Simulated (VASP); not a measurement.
These are PBE GGA with D4 dispersion, VASP's PBE PAW potentials (set 64) (plane waves; VASP 6.6.1) values and carry that method's errors.

VASP ran on this input.

**POSCAR**
```
SnO
1
    3.8409817292     0.0000000000     0.0000000000
    0.0000000000     3.8409817292    -0.0000000000
    0.0000000000    -0.0000000000     4.7215092226
Sn O
2 2
Direct
  0.5000000000   0.0000000000   0.7545131172
  0.0000000000   0.5000000000   0.2454868828
  0.5000000000   0.5000000000   0.0000000000
  0.0000000000   0.0000000000   0.0000000000
```

File KPOINTS:
```
Automatic mesh
0
Gamma
7 7 5
0 0 0
```

**INCAR**
```
GGA  =  PE
LWAVE  =  .FALSE.
LEFG  =  .TRUE.
EDIFF  =  1E-7   # SCF stop (eV)
ALGO  =  Normal
ENCUT  =  520   # plane-wave cut-off (eV)
IVDW  =  13   # D4
NELM  =  100
ISMEAR  =  -5   # tetrahedra, Bloechl
LREAL  =  .FALSE.
LCHARG  =  .TRUE.
ISIF  =  2   # forces and stress, cell fixed
SYSTEM  =  SnO
LASPH  =  .TRUE.
LORBIT  =  11   # lm-projected
LMAXMIX  =  4   # l cut-off of mixed one-centre charges
NEDOS  =  601   # DOS grid
PREC  =  Accurate
```

POTCAR, in this order: Sn_d O (PBE.64 set). Program: vasp_std.

Output of the run:

File OSZICAR:
```
       N       E                     dE             d eps       ncg     rms          rms(c)
DAV:   1     0.399170257522E+03    0.39917E+03   -0.20746E+04  1464   0.255E+03
DAV:   2     0.301324908844E+02   -0.36904E+03   -0.36316E+03  1560   0.580E+02
DAV:   3    -0.242221331691E+02   -0.54355E+02   -0.54003E+02  1712   0.194E+02
DAV:   4    -0.263237673119E+02   -0.21016E+01   -0.20987E+01  1648   0.425E+01
DAV:   5    -0.263808063119E+02   -0.57039E-01   -0.57029E-01  1872   0.715E+00    0.116E+01
DAV:   6    -0.227169522008E+02    0.36639E+01   -0.25192E+01  2440   0.528E+01    0.481E+00
DAV:   7    -0.227004143923E+02    0.16538E-01   -0.23372E+00  1680   0.995E+00    0.255E+00
DAV:   8    -0.227041343417E+02   -0.37199E-02   -0.58831E-01  2128   0.552E+00    0.105E+00
DAV:   9    -0.226816399623E+02    0.22494E-01   -0.17484E-01  2264   0.395E+00    0.261E-01
DAV:  10    -0.226839404999E+02   -0.23005E-02   -0.20804E-02  2040   0.126E+00    0.216E-01
DAV:  11    -0.226828764610E+02    0.10640E-02   -0.68653E-03  2216   0.773E-01    0.261E-02
DAV:  12    -0.226829576692E+02   -0.81208E-04   -0.72331E-04  1544   0.168E-01    0.439E-02
DAV:  13    -0.226829446217E+02    0.13047E-04   -0.89493E-05  2240   0.107E-01    0.732E-03
DAV:  14    -0.226829443990E+02    0.22269E-06   -0.77762E-06  1560   0.209E-02    0.469E-03
DAV:  15    -0.226829445863E+02   -0.18729E-06   -0.13737E-06  2088   0.893E-03    0.127E-03
DAV:  16    -0.226829447628E+02   -0.17655E-06   -0.69124E-08   944   0.208E-03    0.100E-03
DAV:  17    -0.226829447916E+02   -0.28751E-07   -0.13806E-07  1024   0.287E-03
   1 F= -.23782076E+02 E0= -.23782076E+02  d E =0.000000E+00
```

OUTCAR:
```
------------------------ aborting loop because EDIFF is reached ----------------------------------------
  Edisp (eV):   -1.09913
  FORCE on cell =-STRESS in cart. coord.  units (eV):
  Direction    XX          YY          ZZ          XY          YZ          ZX
  --------------------------------------------------------------------------------------
  Total      -0.05170    -0.05170     0.02256     0.00000     0.00000     0.00000
  in kB      -1.18915    -1.18915     0.51882     0.00000     0.00000     0.00000
  external pressure =       -0.62 kB  Pullay stress =        0.00 kB
  volume of cell :       69.66
      direct lattice vectors                 reciprocal lattice vectors
     3.840981729  0.000000000  0.000000000     0.260350106  0.000000000  0.000000000
     0.000000000  3.840981729  0.000000000     0.000000000  0.260350106  0.000000000
     0.000000000  0.000000000  4.721509223     0.000000000  0.000000000  0.211796685
 POSITION                                       TOTAL-FORCE (eV/Angst)
 -----------------------------------------------------------------------------------
      1.92049      0.00000      3.56244        -0.000000      0.000000     -0.004518
      0.00000      1.92049      1.15907         0.000000      0.000000      0.004518
      1.92049      1.92049      0.00000         0.000000      0.000000      0.000000
      0.00000      0.00000      0.00000        -0.000000     -0.000000      0.000000
 -----------------------------------------------------------------------------------
    total drift:                                0.000000      0.000000     -0.000000
  FREE ENERGIE OF THE ION-ELECTRON SYSTEM (eV)
  ---------------------------------------------------
  free  energy   TOTEN  =       -23.7820763564 eV

  energy  without entropy=      -23.7820763564  energy(sigma->0) =      -23.78207636

 total charge

# of ion       s       p       d       tot
------------------------------------------
    1        1.256   0.782  10.070  12.108
    2        1.256   0.782  10.070  12.108
    3        1.577   3.426   0.000   5.002
    4        1.577   3.426   0.000   5.002
--------------------------------------------------
tot          5.665   8.415  20.140  34.220

 Electric field gradients after diagonalization (V/A^2)
 (convention: |V_zz| > |V_xx| > |V_yy|)
----------------------------------------------------------------------
 ion       V_xx      V_yy      V_zz     asymmetry (V_yy - V_xx)/ V_zz
----------------------------------------------------------------------
   1      79.682    79.682  -159.365       0.000
   2      79.682    79.682  -159.365       0.000
   3      -0.052    -0.052     0.104       0.000
   4      -0.052    -0.052     0.104       0.000
```
(Selected blocks of OUTCAR.)

File OUTCAR:
```
 val. band max:        7.1367909836   @ k =   0.0000   0.0000   0.0000

 cond. band min:       7.3445083435   @ k =   0.4286   0.4286   0.0000


 Fermi energy:         7.1396511777

 k-point     1 :       0.0000    0.0000    0.0000
  band No.  band energies     occupation
      1     -14.7691      2.00000
      2     -14.3826      2.00000
      3     -14.3826      2.00000
      4     -14.3704      2.00000
      5     -14.3435      2.00000
      6     -14.3351      2.00000
      7     -14.2834      2.00000
      8     -14.2779      2.00000
      9     -14.2572      2.00000
     10     -14.2572      2.00000
     11     -12.8216      2.00000
     12     -10.3200      2.00000
     13      -0.2083      2.00000
     14       0.3677      2.00000
     15       1.0723      2.00000
     16       1.0723      2.00000
     17       3.8278      2.00000
     18       4.1137      2.00000
     19       4.1137      2.00000
     20       7.1368      2.00000
     21       9.3434      0.00000
     22      11.6309      0.00000
     23      11.6309      0.00000
     24      11.9413      0.00000

 k-point     2 :       0.1429    0.0000    0.0000
  band No.  band energies     occupation
      1     -14.7573      2.00000
      2     -14.3789      2.00000
      3     -14.3768      2.00000
      4     -14.3724      2.00000
      5     -14.3439      2.00000
      6     -14.3280      2.00000
      7     -14.3274      2.00000
      8     -14.2884      2.00000
      9     -14.2624      2.00000
     10     -14.2598      2.00000
     11     -12.6638      2.00000
     12     -10.4178      2.00000
     13      -0.3222      2.00000
     14       0.4060      2.00000
     15       1.2033      2.00000
     16       1.2038      2.00000
     17       3.5407      2.00000
     18       3.9369      2.00000
     19       3.9486      2.00000
     20       7.1047      2.00000
     21       9.9045      0.00000
     22      10.4395      0.00000
     23      11.7592      0.00000
     24      12.4037      0.00000
...
```

Unless said otherwise, spin-orbit coupling is left out, though it shifts the bands of the heavy elements here.

The compound is SnO in the litharge structure. It was relaxed first. The band edges printed are those of the 7×7×5 mesh, which misses the M point (½, ½, 0), where the conduction band of SnO has its minimum. The gap read from them is therefore too wide for this level; a band path or a mesh through M is needed.
